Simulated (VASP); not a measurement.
Computed with PBEsol GGA, VASP's PBE PAW potentials (set 64) (plane waves; VASP).

A VASP calculation is set up with these files.

**KPOINTS**
```
Automatic mesh
0
Gamma
7 7 5
0 0 0
```

### POSCAR
```
HgTe
4.6563880
  0.9999999444   0.0000000000   0.0000000000
  0.0000000000   0.9999999444   0.0000000000
  0.0000000000   0.0000000000   1.3774916855
Hg Te
2 2
Cart
  0.0000000000   0.0000000000   0.0000000000
  0.4999999722   0.4999999722   0.6887458428
  0.4999999722   0.0000000000   0.3443729214
  0.0000000000   0.4999999722   1.0331187641
```

### KPOINTS_OPT
```
k-points along high-symmetry lines
15
Line-mode
Reciprocal
  0.000000   0.000000   0.000000 ! GAMMA
  0.500000   0.500000   0.000000 ! S

  0.000000   0.000000   0.000000 ! GAMMA
  0.000000   0.000000   0.500000 ! Z

  0.000000   0.000000   0.000000 ! GAMMA
  0.500000   0.000000   0.000000 ! X

  0.000000   0.000000   0.000000 ! GAMMA
  0.000000   0.500000   0.000000 ! Y

  0.000000   0.000000   0.000000 ! GAMMA
  0.500000   0.000000   0.500000 ! U

  0.000000   0.000000   0.000000 ! GAMMA
  0.000000   0.500000   0.500000 ! T

  0.500000   0.500000   0.000000 ! S
  0.500000   0.500000   0.500000 ! R

  0.000000   0.000000   0.500000 ! Z
  0.500000   0.500000   0.500000 ! R
```

**INCAR**
```
SYSTEM  =  HgTe
PREC  =  Accurate; ENCUT  =  400; LREAL  =  .False.
LASPH  =  .True.
EDIFF  =  1E-6; NELM  =  100; ALGO  =  Normal
LMAXMIX  =  6
ISMEAR  =  1; SIGMA  =  0.1
GGA  =  PS
ISIF  =  2
LWAVE  =  .True.; LCHARG  =  .False.; LORBIT  =  11
```

POTCAR, in this order: Hg Te (PBE.64 set). Program: vasp_std.

Output of the run:

**OSZICAR**
```
       N       E                     dE             d eps       ncg     rms          rms(c)
DAV:   1     0.204318198454E+03    0.20432E+03   -0.13881E+04  1320   0.115E+03
DAV:   2     0.115180801558E+01   -0.20317E+03   -0.19837E+03  1502   0.289E+02
DAV:   3    -0.907085003850E+01   -0.10223E+02   -0.10178E+02  1554   0.654E+01
DAV:   4    -0.920842291869E+01   -0.13757E+00   -0.13751E+00  1680   0.698E+00
DAV:   5    -0.920970885544E+01   -0.12859E-02   -0.12859E-02  1572   0.702E-01    0.105E+01
DAV:   6    -0.876560836041E+01    0.44410E+00   -0.12350E+00  1422   0.129E+01    0.817E+00
DAV:   7    -0.875500442801E+01    0.10604E-01   -0.39371E-01  1398   0.372E+00    0.293E+00
DAV:   8    -0.874879288735E+01    0.62115E-02   -0.48274E-02  1410   0.233E+00    0.870E-01
DAV:   9    -0.874870478427E+01    0.88103E-04   -0.44483E-03  1476   0.714E-01    0.273E-01
DAV:  10    -0.874860882288E+01    0.95961E-04   -0.50580E-04  1468   0.224E-01    0.522E-02
DAV:  11    -0.874862114230E+01   -0.12319E-04   -0.23676E-04  1434   0.131E-01    0.522E-02
DAV:  12    -0.874861601585E+01    0.51265E-05   -0.21122E-05  1464   0.446E-02    0.395E-02
DAV:  13    -0.874861373390E+01    0.22819E-05   -0.19547E-05  1440   0.323E-02    0.233E-02
DAV:  14    -0.874861410678E+01   -0.37288E-06   -0.23248E-06  1152   0.109E-02
   1 F= -.87486141E+01 E0= -.87486278E+01  d E =0.409836E-04
       N       E                     dE             ncg
       N       E                     dE             ncg
       N       E                     dE             ncg
       N       E                     dE             ncg
```

**OUTCAR**
```
------------------------ aborting loop because EDIFF is reached ----------------------------------------
  FORCE on cell =-STRESS in cart. coord.  units (eV):
  Direction    XX          YY          ZZ          XY          YZ          ZX
  --------------------------------------------------------------------------------------
  Total       -0.3221780     -0.3221780     -0.0107914      0.0000000      0.0000000      0.0000000
  in kB       -3.7116760     -3.7116760     -0.1243231      0.0000000      0.0000000      0.0000000
  external PRESSURE =      -2.5158917 kB  Pullay stress =       0.0000000 kB
  volume of cell :      139.07
      direct lattice vectors                 reciprocal lattice vectors
     4.656387741  0.000000000  0.000000000     0.214758748  0.000000000  0.000000000
     0.000000000  4.656387741  0.000000000     0.000000000  0.214758748  0.000000000
     0.000000000  0.000000000  6.414135755     0.000000000  0.000000000  0.155905649
 POSITION                                       TOTAL-FORCE (eV/Angst)
 -----------------------------------------------------------------------------------
      0.00000      0.00000      0.00000        -0.000000      0.000000     -0.000000
      2.32819      2.32819      3.20707         0.000000     -0.000000      0.000000
      2.32819      0.00000      1.60353         0.000000     -0.000000     -0.000000
      0.00000      2.32819      4.81060         0.000000      0.000000     -0.000000
 -----------------------------------------------------------------------------------
    total drift:                                0.000000      0.000000     -0.000000
  FREE ENERGIE OF THE ION-ELECTRON SYSTEM (eV)
  ---------------------------------------------------
  free  energy   TOTEN  =        -8.7486141068 eV

  energy  without entropy=       -8.7486550904  energy(sigma->0) =       -8.74862777

 total charge

# of ion       s       p       d       tot
------------------------------------------
    1        0.748   0.399   9.350  10.497
    2        0.748   0.399   9.350  10.497
    3        1.372   1.952   0.031   3.355
    4        1.372   1.952   0.031   3.355
--------------------------------------------------
tot          4.240   4.703  18.760  27.704
```
(Selected blocks of OUTCAR.)

The compound is HgTe in the zinc blende structure. This cell is a film held at an in-plane strain of +1 % and +1 %.
